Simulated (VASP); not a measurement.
Level of theory: PBE GGA, VASP's PBE PAW potentials (set 64) (plane waves; VASP).

A VASP calculation is set up with these files.

### KPOINTS
```
Automatic mesh
0
Gamma
6 5 4
0 0 0
```

**POSCAR**
```
FeS2
1.0
  3.3889145621   0.0000000000   0.0000000000
  0.0000000000   4.4372354314   0.0000000000
  0.0000000000   0.0000000000   5.4090604976
Fe S
2 4
Cart
  0.0000000000   0.0000000000   0.0000000000
  1.6944572811   2.2186177157   2.7045302488
  0.0000000000   0.9117347372   2.0315238504
  1.6944572811   3.1303524529   0.6730063984
  1.6944572811   1.3068829785   4.7360540992
  0.0000000000   3.5255006942   3.3775366472
```

**INCAR**
```
GGA  =  PE   # PBE
LREAL  =  F   # projection in real space or not
SYSTEM  =  FeS2
ISMEAR  =  0   # Gaussian
LMAXMIX  =  4   # l cut-off of mixed one-centre charges
NELM  =  100
LWAVE  =  F
NSW  =  30   # most ionic steps
IBRION  =  1   # quasi-Newton
EDIFF  =  1E-8   # SCF stop (eV)
LCHARG  =  F
SIGMA  =  0.05   # width (eV)
ALGO  =  Normal   # blocked Davidson
LASPH  =  T   # aspherical one-centre terms
ISIF  =  2   # forces and stress, cell fixed
PREC  =  Accurate
ENCUT  =  400   # plane-wave cut-off (eV)
EDIFFG  =  -0.001
```

POTCAR, in this order: Fe S (PBE.64 set). Program: vasp_std.

The resulting files:

**OSZICAR**
```
       N       E                     dE             d eps       ncg     rms          rms(c)
DAV:   1     0.310262489580E+03    0.31026E+03   -0.15475E+04  1728   0.142E+03
DAV:   2     0.452194626502E+01   -0.30574E+03   -0.30020E+03  1728   0.361E+02
DAV:   3    -0.376825654231E+02   -0.42205E+02   -0.41619E+02  2680   0.135E+02
DAV:   4    -0.394256957038E+02   -0.17431E+01   -0.17315E+01  2400   0.295E+01
DAV:   5    -0.394761905404E+02   -0.50495E-01   -0.50433E-01  2608   0.487E+00    0.277E+01
DAV:   6    -0.496810603604E+02   -0.10205E+02   -0.13812E+02  2664   0.145E+02    0.375E+01
DAV:   7    -0.356762600942E+02    0.14005E+02   -0.71302E+01  2728   0.146E+02    0.947E+00
DAV:   8    -0.362992940685E+02   -0.62303E+00   -0.79742E+00  1904   0.164E+01    0.554E+00
DAV:   9    -0.361137526208E+02    0.18554E+00   -0.68236E-01  2752   0.105E+01    0.177E+00
DAV:  10    -0.361057967152E+02    0.79559E-02   -0.16587E-01  2792   0.369E+00    0.620E-01
DAV:  11    -0.361037420229E+02    0.20547E-02   -0.15191E-02  2712   0.130E+00    0.259E-01
DAV:  12    -0.361035039772E+02    0.23805E-03   -0.13660E-03  2376   0.236E-01    0.121E-01
DAV:  13    -0.361034635882E+02    0.40389E-04   -0.21482E-04  2664   0.944E-02    0.431E-02
DAV:  14    -0.361034620336E+02    0.15547E-05   -0.27062E-05  2944   0.483E-02    0.190E-02
DAV:  15    -0.361034642522E+02   -0.22186E-05   -0.36247E-06  2664   0.197E-02    0.723E-03
DAV:  16    -0.361034640118E+02    0.24043E-06   -0.47362E-07  2744   0.557E-03    0.295E-03
DAV:  17    -0.361034639206E+02    0.91170E-07   -0.19846E-07  2840   0.355E-03    0.682E-04
DAV:  18    -0.361034639770E+02   -0.56371E-07   -0.91137E-09  1384   0.122E-03    0.247E-04
DAV:  19    -0.361034639810E+02   -0.40682E-08   -0.28459E-09  1240   0.535E-04
   1 F= -.36103464E+02 E0= -.36103464E+02  d E =-.361035E+02
       N       E                     dE             d eps       ncg     rms          rms(c)
DAV:   1    -0.361034785139E+02   -0.14537E-04   -0.25203E-03  1864   0.253E-01    0.428E-02
DAV:   2    -0.361034986915E+02   -0.20178E-04   -0.22276E-04  2760   0.119E-01    0.127E-02
DAV:   3    -0.361034988580E+02   -0.16656E-06   -0.17569E-05  2848   0.523E-02    0.134E-02
DAV:   4    -0.361034973882E+02    0.14698E-05   -0.92258E-06  2680   0.408E-02    0.624E-03
DAV:   5    -0.361034970786E+02    0.30958E-06   -0.11213E-06  2632   0.729E-03    0.168E-03
DAV:   6    -0.361034970440E+02    0.34648E-07   -0.28100E-07  2704   0.581E-03    0.147E-03
DAV:   7    -0.361034970037E+02    0.40233E-07   -0.53265E-08  2072   0.317E-03    0.585E-04
DAV:   8    -0.361034969978E+02    0.59667E-08   -0.41839E-09  1144   0.735E-04
   2 F= -.36103497E+02 E0= -.36103497E+02  d E =-.330167E-04
       N       E                     dE             d eps       ncg     rms          rms(c)
DAV:   1    -0.361034911700E+02    0.58338E-05   -0.20416E-03  1848   0.228E-01    0.387E-02
DAV:   2    -0.361035074993E+02   -0.16329E-04   -0.18058E-04  2736   0.107E-01    0.114E-02
DAV:   3    -0.361035076274E+02   -0.12812E-06   -0.14099E-05  2832   0.468E-02    0.120E-02
DAV:   4    -0.361035064410E+02    0.11864E-05   -0.74363E-06  2664   0.366E-02    0.563E-03
DAV:   5    -0.361035061684E+02    0.27258E-06   -0.91674E-07  2608   0.664E-03    0.151E-03
DAV:   6    -0.361035061382E+02    0.30283E-07   -0.23176E-07  2680   0.527E-03    0.133E-03
DAV:   7    -0.361035061023E+02    0.35812E-07   -0.42996E-08  1968   0.286E-03    0.529E-04
DAV:   8    -0.361035060969E+02    0.54856E-08   -0.35242E-09  1064   0.645E-04
   3 F= -.36103506E+02 E0= -.36103506E+02  d E =-.909910E-05
```

### OUTCAR
```
------------------------ aborting loop because EDIFF is reached ----------------------------------------
  FORCE on cell =-STRESS in cart. coord.  units (eV):
  Direction    XX          YY          ZZ          XY          YZ          ZX
  --------------------------------------------------------------------------------------
  Total        0.0296695     -0.0194714      0.0246534      0.0000000      0.0000000      0.0000000
  in kB        0.5844217     -0.3835421      0.4856151      0.0000000      0.0000000      0.0000000
  external PRESSURE =       0.2288316 kB  Pullay stress =       0.0000000 kB
  volume of cell :       81.34
      direct lattice vectors                 reciprocal lattice vectors
     3.388914562  0.000000000  0.000000000     0.295079732  0.000000000  0.000000000
     0.000000000  4.437235431  0.000000000     0.000000000  0.225365549  0.000000000
     0.000000000  0.000000000  5.409060498     0.000000000  0.000000000  0.184874989
  FREE ENERGIE OF THE ION-ELECTRON SYSTEM (eV)
  ---------------------------------------------------
  free  energy   TOTEN  =       -36.1035060969 eV

  energy  without entropy=      -36.1035060968  energy(sigma->0) =      -36.10350610

 reached required accuracy - stopping structural energy minimisation
```
(Selected blocks of OUTCAR.)

CONTCAR:
```
FeS2
   1.00000000000000
     3.3889145621000001    0.0000000000000000    0.0000000000000000
     0.0000000000000000    4.4372354314000004    0.0000000000000000
     0.0000000000000000    0.0000000000000000    5.4090604975999996
  Fe              S
     2     4
Direct
     0.0000000000000000    0.0000000000000000   -0.0000000000000000
     0.5000000000000000    0.5000000000000000    0.5000000000000000
     0.0000000000000000    0.2052330499489969    0.3757499730997036
     0.5000000000000000    0.7052330499489968    0.1242500269002964
     0.5000000000000000    0.2947669500510032    0.8757499730997037
     0.0000000000000000    0.7947669500510032    0.6242500269002963
```

The compound is FeS2 in the marcasite structure. This run relaxes the ions in a fixed cell. Symmetry was kept, so distortions that lower it aren't found. The start is the result of an earlier pass. The run is not spin-polarised, so no magnetic state was tried.
